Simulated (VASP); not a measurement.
**Mo(111), as cut: electronic structure**

Wanted: what it costs to take an electron out of Mo(111), held as cut.

Calculated with VASP 6.6.1; PBE; plane waves and PAW (Mo).

## 1. Set-up

The cell holds 11 atoms: 11 Mo. Cell: a = 4.455 Å, b = 4.455 Å, c = 27.093 Å, α = 90.0°, β = 90.0°, γ = 60.0°. Vacuum lies along c.

## 2. Potential and states of the slab

A static run writes the electrostatic potential without exchange and correlation (LVHAR), which is flat in the vacuum and gives the level to count from. The dipole correction cancels the field that unlike faces would set up across the vacuum.

File INCAR:

```
SYSTEM = Mo
PREC = Normal
ENCUT = 300
EDIFF = 1E-06
NELM = 120
ISMEAR = -1
SIGMA = 0.1
LREAL = .FALSE.
ALGO = Fast
GGA = PE
NBANDS = 59
LASPH = .TRUE.
LORBIT = 11
LWAVE = .FALSE.
LCHARG = .TRUE.
IDIPOL = 3
LDIPOL = .TRUE.
DIPOL = 0.5 0.5 0.5
LVHAR = .TRUE.
LVACPOTAV = .TRUE.
LELF = .TRUE.
NEDOS = 1500
```

File POSCAR:

```
Mo
1.0
    4.4547727215      0.0000000000      0.0000000000
    2.2273863607      3.8579463449      0.0000000000
    0.0000000000      0.0000000000     27.0932667397
Mo
11
Direct
    0.6666666667      0.6666666667      0.3321858559
    0.0000000000      0.0000000000      0.3657486847
    0.3333333333      0.3333333333      0.3993115135
    0.6666666667      0.6666666667      0.4328743423
    0.0000000000      0.0000000000      0.4664371712
    0.3333333333      0.3333333333      0.5000000000
    0.6666666667      0.6666666667      0.5335628288
    0.0000000000      0.0000000000      0.5671256577
    0.3333333333      0.3333333333      0.6006884865
    0.6666666667      0.6666666667      0.6342513153
    0.0000000000      0.0000000000      0.6678141441
```

File KPOINTS:

```
Automatic mesh
0
Gamma
12 12 1
0 0 0
```

File KPOINTS_OPT:

```
Line mode
14
Line-mode
Reciprocal
  0.00000000   0.00000000   0.00000000 GAMMA
  0.00000000  -0.50000000   0.00000000 M

  0.00000000  -0.50000000   0.00000000 M
  0.33333333  -0.33333333   0.00000000 K

  0.33333333  -0.33333333   0.00000000 K
  0.00000000   0.00000000   0.00000000 GAMMA
```

PAW data sets: Mo (PBE family, release 64).

Started as:

```bash
mpirun -np 4 vasp_std
```

Output:

```text
[banner, memory and clock lines left out]
running    4 mpi-ranks, on    1 nodes
 distrk:  each k-point on    4 cores,    1 groups
 distr:  one band on    1 cores,    4 groups

 POSCAR found type information on POSCAR Mo
 POSCAR found :  1 types and      11 ions
 LDA part: xc-table for (Slater+PW92), standard interpolation
|                                                                             |
|           W    W    AA    RRRRR   N    N  II  N    N   GGGG   !!!           |
|           W    W   A  A   R    R  NN   N  II  NN   N  G    G  !!!           |
|           W    W  A    A  R    R  N N  N  II  N N  N  G       !!!           |
|           W WW W  AAAAAA  RRRRR   N  N N  II  N  N N  G  GGG   !            |
|           WW  WW  A    A  R   R   N   NN  II  N   NN  G    G                |
|           W    W  A    A  R    R  N    N  II  N    N   GGGG   !!!           |
|                                                                             |
|     The number of bands has been changed from the values supplied in        |
|     The orbitals not found in the WAVECAR file will be initialized with     |
|     random numbers, which is usually adequate. For correlated               |
|     calculations, however, you should redo the groundstate calculation.     |
|     I found NBANDS = 59. Now, NBANDS = 60.                                  |
|                                                                             |

 POSCAR, INCAR and KPOINTS ok, starting setup
 FFT: planning ... GRIDC
 FFT: planning ... GRID_SOFT
 FFT: planning ... GRID
 WAVECAR not read
 entering main loop
       N       E                     dE             d eps       ncg     rms          rms(c)
DAV:   1     0.210754635085E+03    0.21075E+03   -0.18272E+04  2280   0.564E+02
DAV:   2    -0.984617739611E+02   -0.30922E+03   -0.27445E+03  2960   0.159E+02
DAV:   3    -0.122964832659E+03   -0.24503E+02   -0.22660E+02  2740   0.421E+01
DAV:   4    -0.124184848273E+03   -0.12200E+01   -0.11826E+01  3544   0.918E+00
DAV:   5    -0.124211840356E+03   -0.26992E-01   -0.26849E-01  3112   0.143E+00    0.434E+01
RMM:   6    -0.133774139799E+03   -0.95623E+01   -0.40114E+01  2833   0.149E+01    0.291E+01
RMM:   7    -0.157860359614E+03   -0.24086E+02   -0.44024E+01  3138   0.142E+01    0.356E+01
RMM:   8    -0.124468001018E+03    0.33392E+02   -0.27731E+01  2485   0.127E+01    0.210E+01
RMM:   9    -0.113745617558E+03    0.10722E+02   -0.83555E+00  2327   0.786E+00    0.672E+00
RMM:  10    -0.113582011109E+03    0.16361E+00   -0.23155E+00  2806   0.325E+00    0.530E+00
RMM:  11    -0.113564328070E+03    0.17683E-01   -0.53946E-01  3231   0.143E+00    0.466E+00
RMM:  12    -0.113436454037E+03    0.12787E+00   -0.21231E-01  2515   0.119E+00    0.321E+00
RMM:  13    -0.113278276920E+03    0.15818E+00   -0.16561E-01  2634   0.989E-01    0.161E+00
RMM:  14    -0.113244185556E+03    0.34091E-01   -0.94814E-02  2851   0.656E-01    0.583E-01
RMM:  15    -0.113243140997E+03    0.10446E-02   -0.38812E-02  3234   0.404E-01    0.255E-01
RMM:  16    -0.113243687749E+03   -0.54675E-03   -0.53557E-03  2940   0.186E-01    0.157E-01
RMM:  17    -0.113243797521E+03   -0.10977E-03   -0.23794E-03  3276   0.104E-01    0.804E-02
RMM:  18    -0.113244196031E+03   -0.39851E-03   -0.58358E-04  3182   0.517E-02    0.777E-02
RMM:  19    -0.113244461100E+03   -0.26507E-03   -0.20893E-04  2911   0.338E-02    0.651E-02
RMM:  20    -0.113244635487E+03   -0.17439E-03   -0.19643E-04  2931   0.291E-02    0.236E-02
RMM:  21    -0.113244987319E+03   -0.35183E-03   -0.12464E-04  2926   0.232E-02    0.263E-02
RMM:  22    -0.113245109093E+03   -0.12177E-03   -0.42703E-05  3063   0.116E-02    0.210E-02
RMM:  23    -0.113245198349E+03   -0.89256E-04   -0.12417E-05  2880   0.729E-03    0.917E-03
RMM:  24    -0.113245266253E+03   -0.67904E-04   -0.18205E-05  3042   0.866E-03    0.877E-03
RMM:  25    -0.113245276563E+03   -0.10310E-04   -0.33770E-06  2450   0.421E-03    0.426E-03
RMM:  26    -0.113245279871E+03   -0.33080E-05   -0.13055E-06  2075   0.189E-03    0.247E-03
RMM:  27    -0.113245285151E+03   -0.52797E-05   -0.54715E-07  1839   0.144E-03    0.113E-03
RMM:  28    -0.113245291515E+03   -0.63638E-05   -0.47572E-07  1791   0.129E-03    0.207E-03
RMM:  29    -0.113245293823E+03   -0.23084E-05   -0.12783E-07  1334   0.921E-04    0.507E-04
RMM:  30    -0.113245295598E+03   -0.17748E-05   -0.10775E-07  1224   0.657E-04    0.258E-04
RMM:  31    -0.113245295850E+03   -0.25191E-06   -0.22068E-08   778   0.484E-04
|                                                                             |
|           W    W    AA    RRRRR   N    N  II  N    N   GGGG   !!!           |
|           W    W   A  A   R    R  NN   N  II  NN   N  G    G  !!!           |
|           W    W  A    A  R    R  N N  N  II  N N  N  G       !!!           |
|           W WW W  AAAAAA  RRRRR   N  N N  II  N  N N  G  GGG   !            |
|           WW  WW  A    A  R   R   N   NN  II  N   NN  G    G                |
|           W    W  A    A  R    R  N    N  II  N    N   GGGG   !!!           |
|                                                                             |
|     Did not find any points to average over, which means that no vacuum     |
|     field-free region was found. Please increase the size of  your cell     |
|     in the dimension of the dipole correction to obtain accurate            |
|     workfunction values.                                                    |
|                                                                             |

   1 F= -.11324530E+03 E0= -.11307574E+03  d E =-.339102E+00
 Start KPOINTS_OPT (optional k-point list driver)
k-point batch [1-19\42]
       N       E                     dE             ncg
DAV:   1     0.294149111805E+04   -0.11944E+05     2280
DAV:   2    -0.254239981496E+04   -0.54839E+04     2964
DAV:   3    -0.302529950923E+04   -0.48290E+03     2816
DAV:   4    -0.305050011297E+04   -0.25201E+02     3704
DAV:   5    -0.305100849731E+04   -0.50838E+00     3024
DAV:   6    -0.305103163326E+04   -0.23136E-01     3584
DAV:   7    -0.305103195447E+04   -0.32121E-03     3120
DAV:   8    -0.305103197041E+04   -0.15937E-04     3060
DAV:   9    -0.305103197081E+04   -0.40512E-06     2364
[...]
k-point batch [39-42\42]
       N       E                     dE             ncg
DAV:   1     0.179013942791E+05    0.36260E+03      480
DAV:   2     0.166987222488E+05   -0.12027E+04      624
DAV:   3     0.166129042697E+05   -0.85818E+02      556
DAV:   4     0.166088373190E+05   -0.40670E+01      788
DAV:   5     0.166087615155E+05   -0.75804E-01      600
DAV:   6     0.166087581149E+05   -0.34005E-02      728
DAV:   7     0.166087580387E+05   -0.76267E-04      656
DAV:   8     0.166087580364E+05   -0.22437E-05      604
DAV:   9     0.166087580364E+05   -0.78981E-07      504
```

It took 1.8 min on 4 MPI ranks of Intel Xeon 6975P-C (Granite Rapids), shared host; peak memory 0.82 GiB.

Lines that name or quote the potential files are left out of all logs, and their timing lines are given in words.

Parts of OUTCAR (step 2):

```text
ion  position               nearest neighbor table
   1  0.667  0.667  0.332-   4 2.73   2 2.73   2 2.73   2 2.73   3 3.15   3 3.15   3 3.15
   2  0.000  0.000  0.366-   1 2.73   3 2.73   1 2.73   3 2.73   1 2.73   3 2.73   5 2.73   4 3.15
                             4 3.15   4 3.15
   3  0.333  0.333  0.399-   2 2.73   4 2.73   4 2.73   2 2.73   2 2.73   4 2.73   6 2.73   1 3.15
                             1 3.15   1 3.15   5 3.15   5 3.15   5 3.15
   4  0.667  0.667  0.433-   1 2.73   3 2.73   3 2.73   3 2.73   5 2.73   7 2.73   5 2.73   5 2.73
                             2 3.15   2 3.15   2 3.15   6 3.15   6 3.15   6 3.15
   5  0.000  0.000  0.466-   6 2.73   6 2.73   6 2.73   4 2.73   2 2.73   8 2.73   4 2.73   4 2.73
                             7 3.15   7 3.15   7 3.15   3 3.15   3 3.15   3 3.15
   6  0.333  0.333  0.500-   5 2.73   7 2.73   7 2.73   5 2.73   5 2.73   7 2.73   3 2.73   9 2.73
                             8 3.15   4 3.15   4 3.15   8 3.15   8 3.15   4 3.15
   7  0.667  0.667  0.534-   6 2.73   6 2.73   6 2.73   8 2.73   4 2.73  10 2.73   8 2.73   8 2.73
                             5 3.15   5 3.15   5 3.15   9 3.15   9 3.15   9 3.15
   8  0.000  0.000  0.567-  11 2.73   9 2.73   9 2.73   9 2.73   7 2.73   5 2.73   7 2.73   7 2.73
                            10 3.15  10 3.15  10 3.15   6 3.15   6 3.15   6 3.15
   9  0.333  0.333  0.601-   8 2.73  10 2.73  10 2.73   8 2.73   8 2.73  10 2.73   6 2.73  11 3.15
                            11 3.15  11 3.15   7 3.15   7 3.15   7 3.15
  10  0.667  0.667  0.634-  11 2.73   9 2.73   9 2.73  11 2.73  11 2.73   9 2.73   7 2.73   8 3.15
                             8 3.15   8 3.15
  11  0.000  0.000  0.668-   8 2.73  10 2.73  10 2.73  10 2.73   9 3.15   9 3.15   9 3.15

  LATTYP: Found a hexagonal cell.
 ALAT       =     4.4547727215
 C/A-ratio  =     6.0818516305

 Subroutine GETGRP returns: Found 12 space group operations
 (whereof  6 operations were pure point group operations)

The static configuration has the point symmetry C_3v.
 The point group associated with its full space group is D_3d.

 Found     19 irreducible k-points:

   k-points           NKPTS =     19   k-points in BZ     NKDIM =     19   number of bands    NBANDS=     60

   dimension x,y,z NGX =    20 NGY =   20 NGZ =  120
   dimension x,y,z NGXF=    40 NGYF=   40 NGZF=  240

   ENCUT  =  300.0 eV  22.05 Ry    4.70 a.u.   6.29  6.29 38.26*2*pi/ulx,y,z

   NELECT =      66.0000    total number of electrons

 k-points in reciprocal lattice and weights: Automatic mesh
   0.00000000  0.00000000  0.00000000       0.007
   0.08333333 -0.00000000  0.00000000       0.042
   0.16666667  0.00000000  0.00000000       0.042
   0.25000000 -0.00000000  0.00000000       0.042
   0.33333333 -0.00000000  0.00000000       0.042
   0.41666667 -0.00000000  0.00000000       0.042
   0.50000000 -0.00000000  0.00000000       0.021
   0.16666667  0.08333333  0.00000000       0.042
   0.25000000  0.08333333  0.00000000       0.083
[...]
-0.41666667  0.25000000  0.00000000       0.083
  -0.33333333  0.33333333  0.00000000       0.014

 dipolmoment           0.000000      0.000000     -0.000003 electrons x Angstroem

 average (electrostatic) potential at core
       1 -43.1569       2 -43.2522       3 -43.4695       4 -43.4301       5 -43.4778
       6 -43.3525       7 -43.4778       8 -43.4301       9 -43.4695      10 -43.2522
      11 -43.1570

 E-fermi :   0.1820

 k-point     1 :       0.0000    0.0000    0.0000
  band No.  band energies     occupation
    ...
     29      -1.0970      1.99999
     30      -1.0418      1.99999
     31      -1.0418      1.99999
     32      -0.8030      1.99989
     33      -0.3568      1.99090
     34       0.3529      0.30650
     35       0.6304      0.02231
     36       1.3512      0.00002
     37       1.3512      0.00002
     38       1.3660      0.00001
    ...

 k-point     2 :       0.0833   -0.0000    0.0000
  band No.  band energies     occupation
    ...
     29      -1.0333      1.99999
     30      -0.9628      1.99998
     31      -0.9604      1.99998
     32      -0.7836      1.99987
     33      -0.3195      1.98681
     34       0.3733      0.25725
     35       0.6317      0.02204
     36       1.2759      0.00004
     37       1.3041      0.00003
     38       1.3430      0.00002
    ...

 k-point     3 :       0.1667    0.0000    0.0000
  band No.  band energies     occupation
    ...
     29      -0.8692      1.99995
     30      -0.7450      1.99981
     31      -0.7165      1.99975
     32      -0.5532      1.99872
     33      -0.1809      1.94829
     34       0.4417      0.13857
     35       0.6050      0.02869
     36       0.9358      0.00106
     37       1.1933      0.00008
     38       1.2749      0.00004
    ...

  Total      -13.4590216    -13.4590216    -10.6349304      0.0000000      0.0000000     -0.0000000
  in kB      -46.3106594    -46.3106594    -36.5933466      0.0000000      0.0000000     -0.0000000
  external PRESSURE =     -43.0715551 kB  Pullay stress =       0.0000000 kB

  energy-cutoff  :      300.00
  volume of cell :      465.63
      direct lattice vectors                 reciprocal lattice vectors
     4.454772722  0.000000000  0.000000000     0.224478343 -0.129602632  0.000000000
     2.227386361  3.857946345  0.000000000     0.000000000  0.259205264  0.000000000
     0.000000000  0.000000000 27.093266740     0.000000000  0.000000000  0.036909540

 POSITION                                       TOTAL-FORCE (eV/Angst)
 -----------------------------------------------------------------------------------
      4.45477      2.57196      9.00000        -0.000000     -0.000000      2.159138
      0.00000      0.00000      9.90933         0.000000     -0.000000      0.099088
      2.22739      1.28598     10.81865         0.000000      0.000000     -1.069601
      4.45477      2.57196     11.72798        -0.000000     -0.000000     -1.092686
      0.00000      0.00000     12.63731        -0.000000     -0.000000     -0.317534
      2.22739      1.28598     13.54663         0.000000     -0.000000      0.000000
      4.45477      2.57196     14.45596         0.000000     -0.000000      0.317534
      0.00000      0.00000     15.36529         0.000000     -0.000000      1.092686
      2.22739      1.28598     16.27461        -0.000000     -0.000000      1.069601
      4.45477      2.57196     17.18394         0.000000      0.000000     -0.099088
      0.00000      0.00000     18.09327         0.000000      0.000000     -2.159138
 -----------------------------------------------------------------------------------
    total drift:                                0.000000      0.000000     -0.000171

  FREE ENERGIE OF THE ION-ELECTRON SYSTEM (eV)
  ---------------------------------------------------
  free  energy   TOTEN  =      -113.2452958499 eV

  energy  without entropy=     -112.9061937962  energy(sigma->0) =     -113.07574482

 vacuum level on the upper side and lower side of the slab         3.911         3.911

 total charge
# of ion       s       p       d       tot
------------------------------------------
    1        0.449   0.233   4.285   4.967
    2        0.523   0.450   4.299   5.272
    3        0.502   0.493   4.286   5.281
    4        0.517   0.551   4.341   5.410
    5        0.524   0.563   4.331   5.418
    6        0.518   0.564   4.352   5.435
    7        0.524   0.563   4.331   5.418
    8        0.517   0.551   4.341   5.410
    9        0.502   0.493   4.286   5.281
   10        0.523   0.450   4.299   5.272
   11        0.449   0.233   4.285   4.967
--------------------------------------------------
tot          5.549   5.144  47.435  58.128

[... 3 further parts left out ...]
```

The data set Mo keeps the semicore shell frozen, which is cheaper and a little less accurate.

Numbers from this step:

```yaml
electronic_cycles: 31
electrons: 66
free_energy_toten: -113.2453 eV
energy_at_zero_smearing: -113.0757 eV
fermi_energy: 0.182 eV
labelled_metallic_from_the_levels_on_this_mesh: yes
dos_at_the_fermi_level: 10.32 states/eV/cell
dipole_moment: 0, 0, -3.00e-6 e·Å
vacuum_levels: 3.911, 3.911 eV
work_functions_of_the_upper_and_lower_face: 3.729, 3.729 eV
```

The electronic bands at the labelled points (eV, zero at the Fermi level; # counts the bands kept):

```
          point    #30    #31    #32    #33    #34    #35   #36   #37
              Γ  -1.22  -1.22  -0.98  -0.54   0.17   0.45  1.17  1.17
0.46 of the way  -0.67  -0.65  -0.42  -0.17   0.30   0.36  0.40  0.84
              M  -0.78  -0.35  -0.31  -0.22  -0.08   0.42  0.45  0.77
0.46 of the way  -0.57  -0.37  -0.20  -0.17  -0.03  -0.02  0.39  0.74
              K  -0.63  -0.63  -0.32  -0.32   0.29   0.29  0.55  0.55
0.46 of the way  -0.81  -0.28   0.03   0.05   0.20   0.27  0.50  0.52
              Γ  -1.22  -1.22  -0.98  -0.54   0.17   0.45  1.17  1.17
```

The density of states has structure finer than the step of the table below, so its rows give means over 0.5 eV, whole bins alone (the curve runs from -7.73 to 4.82 eV). Peaks (eV: height): total -2.78: 18.4, -1.60: 18.0, 1.29: 21.0, 2.34: 19.1; Mo s -4.42: 2.24, -1.69: 0.658; Mo p -2.86: 1.12, -1.56: 1.78, 1.13: 0.873; Mo d -2.86: 14.9, -1.60: 13.5, 1.29: 17.7, 2.30: 17.0.

Means over bins of 0.042 eV. Table of density of states by energy, zero at the Fermi level; means over each step; values in states/eV/cell:

```
energy (eV)   total    Mo s     Mo p     Mo d
       -7.0  0.0733  0.0547  0.00194   2.0e-4
       -6.5   0.475   0.347   0.0200  0.00431
       -6.0   0.644   0.441   0.0462   0.0184
       -5.5    1.40   0.812    0.120    0.184
       -5.0    5.29    1.50    0.292     2.77
       -4.5    9.88    2.09    0.597     5.90
       -4.0    12.9    1.80    0.853     8.63
       -3.5    12.1    1.23    0.820     8.75
       -3.0    16.9   0.634     1.03     13.7
       -2.5    14.9   0.379    0.920     12.1
       -2.0    15.3   0.490     1.26     12.0
       -1.5    16.6   0.610     1.69     12.4
       -1.0    11.3   0.331     1.19     8.37
       -0.5    9.00   0.226    0.939     6.49
        0.0    10.3   0.296    0.945     7.27
        0.5    11.6   0.230    0.738     8.86
        1.0    18.5   0.288    0.813     15.3
        1.5    19.1   0.234    0.727     16.3
        2.0    17.1   0.190    0.553     15.2
        2.5    17.1   0.308    0.661     14.8
        3.0    10.2   0.251    0.608     8.02
        3.5    7.72   0.220    0.536     5.67
        4.0    1.53  0.0398   0.0970     1.08
        4.5  0.0195  3.6e-4   9.1e-4   0.0130
```

Zero at the Fermi level. Planar average of the electrostatic potential against height:

height (Å), planar average of the electrostatic potential (eV) and a bar from the least value:
```
        0       3.73 ##############################
        1       3.73 ##############################
        2       3.73 ##############################
        3       3.73 ##############################
        4       3.73 ##############################
        5       3.73 ##############################
        6       3.70 ##############################
        7       3.47 #############################
        8       1.33 #######################
        9      -4.24 #######
       10      -6.46 #
       11      -6.81 
       12      -6.82 
       13      -6.83 
       14      -6.84 
       15      -6.84 
       16      -6.82 
       17      -6.49 #
       18      -4.71 ######
       19       0.86 ######################
       20       3.41 #############################
       21       3.70 ##############################
       22       3.73 ##############################
       23       3.73 ##############################
       24       3.73 ##############################
       25       3.73 ##############################
       26       3.73 ##############################
```

Density of states in the PAW spheres, an atom over height of the layer and energy from the Fermi level.

Ten even steps from '0' (0.00 states/eV) to '9' (1.83 states/eV), each cell a mean:
```
63524342536
73523232537
73322322337
83232323238
96343434369
98677677689
79666566697
58546664585
59878887895
36887778863
24665556642
24676567642
13566666531
01356665310
01123232110
00000000000
00000000000
00000000000
00000000000
00000000000
00000000000
00000000000
```
Columns: height of the layer (Å) from 9 to 18.1 (not evenly spaced); rows upwards: energy from the Fermi level (eV) from -7.9 to 0.5.

Force by atom:

```
atom  x (eV/Å)  y (eV/Å)  z (eV/Å)  size
 Mo1      0.00      0.00      2.16  2.16
 Mo2      0.00      0.00      0.10  0.10
 Mo3      0.00      0.00     -1.07  1.07
 Mo4      0.00      0.00     -1.09  1.09
 Mo5      0.00      0.00     -0.32  0.32
 Mo6      0.00      0.00      0.00  0.00
 Mo7      0.00      0.00      0.32  0.32
 Mo8      0.00      0.00      1.09  1.09
 Mo9      0.00      0.00      1.07  1.07
Mo10      0.00      0.00     -0.10  0.10
Mo11      0.00      0.00     -2.16  2.16
```

[end of part 1 of 2]

[Lines on the potential files, build, host, timing and source positions are cut from VASP's logs without a mark.]

[Logs are printed without paths, hosts, clocks, repeated set-up lines and the standing remarks that a program may print on its own settings, such as how far it seeks lower states.]

[Hosts, paths, dates, database ids (printed as entryN), source tags and the programs' standing remarks are cut or masked in the printed files.]

[In band tables of VASP the shares of atoms and orbitals are scaled to a sum of 1 inside the atoms' spheres.]

[Runs that stopped without an error message from VASP are left out.]
